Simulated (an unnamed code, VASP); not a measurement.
# SnO2 in two plane-wave programs, part 3 of 3

Wanted: the spread between two codes on one cell, functional and k mesh. The cell is taken from a series of runs on this material, whose earlier steps may have relaxed, scaled, displaced or heated it; both programs get it as it stands.

VASP 6.6.1 and the unnamed code.

So far: unnamed code: zone-centre phonons, PBE, pair 1; VASP: zone-centre phonons, PBE, pair 1; Differences; VASP: zone-centre phonons, PBE, pair 2; the unnamed code: zone-centre phonons, PBE, pair 2; Comparison.

**8. VASP: zone-centre phonons, PBE, pair 3**

Level of this step: PBE; plane waves and PAW (Sn_d, O) (VASP).

Second derivatives magnify differences that forces hide, and they need a tight electronic threshold.

INCAR reads:

```
SYSTEM = SnO2
PREC = Accurate
ENCUT = 600
EDIFF = 1E-08
NELM = 120
ISMEAR = 0
SIGMA = 0.01
LREAL = .FALSE.
ALGO = Normal
GGA = PE
NBANDS = 19
LORBIT = 11
LWAVE = .FALSE.
LCHARG = .FALSE.
ISIF = 2
IBRION = 8
LASPH = .TRUE.
GGA_COMPAT = .FALSE.
EFERMI = MIDGAP
NELMDL = -8
KPAR = 2
```

POSCAR reads:

```
SnO2
1.0
    3.1634545417      0.0000000000      0.0000000000
   -1.5817272708      2.7396319968      0.0000000000
    0.0000000000      0.0000000000     28.7000000000
Sn O
1 2
Direct
    0.3333333333      0.6666666667      0.3484320557
    0.6666666666      0.3333333334      0.3911352142
    0.6666666666      0.3333333334      0.3057288971
```

KPOINTS reads:

```
Automatic mesh
0
Gamma
12 12 1
0 0 0
```

PAW data sets: Sn_d and O (PBE family, release 64).

On the command line:

```
mpirun -np 2 vasp_std
```

Numbers of over 12 decimals in the logs are rounded to 6 here.

The log of the run:

```text
[... set-up lines as in an earlier step ...]
 entering main loop
       N       E                     dE             d eps       ncg     rms          rms(c)
DAV:   1     0.248943045118E+03    0.24894E+03   -0.12245E+04   818   0.124E+03
DAV:   2     0.169559524631E+02   -0.23199E+03   -0.22443E+03  1020   0.283E+02
DAV:   3    -0.186192439116E+02   -0.35575E+02   -0.35233E+02   867   0.132E+02
DAV:   4    -0.197024240534E+02   -0.10832E+01   -0.10825E+01  1013   0.280E+01
[...]
DAV:  26    -0.166997927861E+02   -0.41532E-07   -0.26727E-10   762   0.157E-04    0.114E-05
DAV:  27    -0.166997928149E+02   -0.28751E-07    0.36361E-12   683   0.880E-05    0.590E-06
DAV:  28    -0.166997928229E+02   -0.80372E-08    0.94728E-11   687   0.617E-05
   1 F= -.16699793E+02 E0= -.16699793E+02  d E =-.231441-154
 Linear response reoptimize wavefunctions to high precision
DAV:   1    -0.166997928275E+02   -0.45516E-08    0.12109E-10   686   0.380E-05
DAV:   2    -0.166997928274E+02    0.38199E-10    0.13593E-10   610   0.160E-05
 Linear response DOF=           4
 Linear response progress:
[...]
RMM:  17    -0.357835275597E+00   -0.11768E-08   -0.18098E-07  4016   0.236E-04    0.474E-07
RMM:  18    -0.357835275116E+00    0.48147E-09   -0.16835E-07  3960   0.234E-04    0.460E-07
RMM:  19    -0.357835274881E+00    0.23439E-09   -0.17909E-07  3913   0.235E-04    0.457E-07
 first order change of Fermi-energy  -0.90185E-04
 force on displaced ion       2 direction 1 :  -1.590   0.001  -0.001
 Linear response progress:
  Degree of freedom:   4/  4
       N       E                     dE             d eps       ncg     rms          rms(c)
RMM:   1    -0.409771354564E+00   -0.40977E+00    0.22393E-01  1440   0.395E+00
RMM:   2    -0.398933618125E+00    0.10838E-01   -0.12860E-02  1277   0.807E-01    0.206E-01
RMM:   3    -0.399348587775E+00   -0.41497E-03   -0.23108E-03  1324   0.325E-01    0.863E-02
RMM:   4    -0.399712101909E+00   -0.36351E-03   -0.25373E-04  1318   0.125E-01    0.757E-02
[...]
RMM:  23    -0.400074273343E+00    0.56738E-08   -0.30741E-07  1346   0.208E-04    0.175E-07
RMM:  24    -0.400074271261E+00    0.20822E-08   -0.40320E-07  1239   0.207E-04    0.122E-07
RMM:  25    -0.400074271319E+00   -0.58089E-10   -0.26765E-07  1172   0.207E-04    0.550E-08
 first order change of Fermi-energy  -0.85699E+00
 force on displaced ion       2 direction 3 :  -0.000   0.000 -16.545
 Linear response finished
```

OUTCAR, selected parts (step 8):

```text
  Total       -1.8709878     -1.8709878      0.0734993     -0.0000000      0.0000000     -0.0000000
  in kB      -12.0516307    -12.0516307      0.4734328     -0.0000000      0.0000000     -0.0000000
  external PRESSURE =      -7.8766095 kB  Pullay stress =       0.0000000 kB

 POSITION                                       TOTAL-FORCE (eV/Angst)
 -----------------------------------------------------------------------------------
     -0.00000      1.82642     10.00000        -0.000000     -0.000000     -0.000000
      1.58173      0.91321     11.22558         0.000000     -0.000000      0.061880
      1.58173      0.91321      8.77442        -0.000000      0.000000     -0.061880
 -----------------------------------------------------------------------------------
    total drift:                                0.000001     -0.000001     -0.000071

[... 2 further parts left out ...]
```

**9. The unnamed code: zone-centre phonons, PBE, pair 3**

The same cell, functional and mesh now go to the unnamed code, which takes its cutoff from its data sets.

The cell is taken from a series of runs on this material, whose earlier steps may have relaxed, scaled, displaced or heated it; both programs get it as it stands.

input.yaml reads:

```yaml
crystal:
  lattice:
    - [3.1634545417, 0.0, 0.0]
    - [-1.5817272708, 2.7396319968, 0.0]
    - [0.0, 0.0, 28.7]
  atoms:
    - { symbol: Sn, position: [0.3333333333, 0.6666666667, 0.3484320557] }
    - { symbol: O, position: [0.6666666667, 0.3333333333, 0.3911352143] }
    - { symbol: O, position: [0.6666666667, 0.3333333333, 0.3057288972] }
  periodic: [true, true, false]
kpoints:
  mp_grid: { grid: [12, 12, 1] }
hamiltonian:
  xc: pbe
  pseudopotentials: { kind: paw, paw: { folder: soft_1 } }
scf:
  occupations: { method: fixed }
output:
  eigenvalues: true
phonons:
  method: dfpt
```

On the command line:

```
dft run input.yaml --threads 4 --pin off --max-ram 16384MiB --backend cpu --events-out ev --progress --plain --runs-dir out
```

The log of the run:

```text
[...]
Crystal: 3 atoms, lattice volume = 248.734 Å³
Basis set: ecut = 420 eV, 4811 PW (Γ), exchange–correlation on 48×48×384 points (8 copies of the dense FFT grid, shifted against one another)
Bands: 17, of which v1, the nominal top of the filled ones, is band 13 counted from 1 (12 counted from 0)
Symmetry: 12 space group operations
[...]
k-point 2: bands = [... 9 lower, -10.1503, -10.0578, -9.2624, -8.7744, -6.7666, -1.9054, -0.4584, 0.1844]
  k-point 42: bands = [... 9 lower, -11.4901, -11.3559, -9.9013, -8.3740, -4.5921, -3.1868, 0.7591, 0.9930]
[...]
ASR residual: 2.985e-4 → 0.000e0 eV/Å²; symmetrization residual: 1.108e-5 eV/Å²
[...]
ASR residual per site (eV/Å²): 2.98e-4 5.46e-5 5.91e-5
  Γ frequencies (cm⁻¹): -147.59 -147.59 0.00 0.00 0.00 298.83 298.83 484.71 614.39
[...]
[key lines of the parts left out:]
SCF converged after 10 iterations
Free energy (F): -7157.112555 eV
Fermi energy:    -8.311360 eV
```

Elapsed: 35 s, on 4 threads of Arm Neoverse V1, shared host; peak memory 0.98 GiB.

**10. Comparison**

Compared:

| quantity | unnamed code | VASP | difference |
| --- | --- | --- | --- |
| optical mode 1 to 2 (imaginary, printed as negative) (cm⁻¹) | -147.6 | -137.5 | -10.1 |
| optical mode 3 to 4 (cm⁻¹) | 298.8 | 304.2 | -1.75 % |
| optical mode 5 (cm⁻¹) | 484.7 | 483.6 | +0.22 % |
| optical mode 6 (cm⁻¹) | 614.4 | 614.9 | -0.09 % |

Modes are paired by rising frequency, not by their patterns, so a pair may set unlike modes beside each other; they are those without the splitting of longitudinal modes. Where the cell holds vacuum, a pressure given here is an average over it and none of the material.

**11. Outcome**

```json
{"r.m.s. difference of the optical zone-centre modes, each program's sorted by frequency (zone-centre phonons, PBE, pair 1)": "7.7 cm⁻¹", "difference in optical mode 3 (zone-centre phonons, PBE, pair 1)": "-1.8 %", "r.m.s. difference of the optical zone-centre modes, each program's sorted by frequency (zone-centre phonons, PBE, pair 2)": "7.8 cm⁻¹", "difference in optical mode 3 (zone-centre phonons, PBE, pair 2)": "-1.8 %", "r.m.s. difference of the optical zone-centre modes, each program's sorted by frequency (zone-centre phonons, PBE, pair 3)": "6.6 cm⁻¹", "difference in optical mode 3 to 4 (zone-centre phonons, PBE, pair 3)": "-1.8 %"}
```

In words: The r.m.s. difference of the optical zone-centre modes, each program's sorted by frequency is 7.7 cm⁻¹ (zone-centre phonons, PBE, pair 1). Among the rows given in per cent, the largest difference of the zone-centre phonons, PBE, pair 1 pair is in optical mode 3, -1.8 %. What causes the difference of the zone-centre phonons, PBE, pair 1 pair stays open here. Among the rows given in per cent, the largest difference of the zone-centre phonons, PBE, pair 2 pair is in optical mode 3, -1.8 %. What causes the difference of the zone-centre phonons, PBE, pair 2 pair stays open here. Among the rows given in per cent, the largest difference of the zone-centre phonons, PBE, pair 3 pair is in optical mode 3 to 4, -1.8 %. How closely two codes agree says nothing of how well the functional describes the real material.

[Lines on the potential files, build, host, timing and source positions are cut from VASP's logs without a mark.]

[Logs are printed without paths, hosts, clocks, repeated set-up lines and the standing remarks that a program may print on its own settings, such as how far it seeks lower states.]

[Hosts, paths, dates, database ids (printed as entryN), source tags and the programs' standing remarks are cut or masked in the printed files.]

[VASP runs that did not converge can be left out without a line of their own.]
